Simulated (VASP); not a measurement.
Data:

Fe3Ga is modelled in the cubic space group Pm-3m (No. 221), the Cu3Au type structure, Pearson symbol cP4. Conventional cell: a = 3.636 Å, b = 3.636 Å, c = 3.636 Å, α = 90.00°, β = 90.00°, γ = 90.00°. Ga on 1a sees 12 Fe at 2.571 Å (cuboctahedral). Fe on 3c is coordinated by 8 Fe at 2.571 Å and 4 Ga at 2.571 Å (cuboctahedral). (Neighbours: up to the widest gap in distance over summed covalent radii, below 1.35, at either atom.)

Calculation: r2SCAN meta-GGA, VASP's PBE PAW potentials (set 64) (plane waves; VASP). Run with 480 eV cut-off, 8×8×8 Γ-centred mesh, first-order Methfessel-Paxton smearing of 0.10 eV, potentials Ga_d Fe.

The run has a spin-polarised start.

Each relaxation starts from this cell; other phases were not tried.

Problem. The cell is relaxed at 10 GPa. What happens?

Solution. The volume per atom goes from 12.02 to 11.47 Å³ (-4.5 %), and the cell becomes a = b = c = 3.580 Å, α = β = γ = 90.00°, space group Pm-3m.

Problem. The cell is relaxed at 20 GPa. What happens?

Solution. The volume per atom goes from 12.02 to 11.02 Å³ (-8.3 %), and the cell becomes a = b = c = 3.5324 Å, α = β = γ = 90.00°, space group Pm-3m.

Failed runs are left out, and for metals the shear rows, which the mesh's noise covers.

The structure comes from a computed database's GaFe3 entry (Pm-3m); how it stands against other phases isn't given here. The spin order is the one that the start imposed; others were not tried in this run.
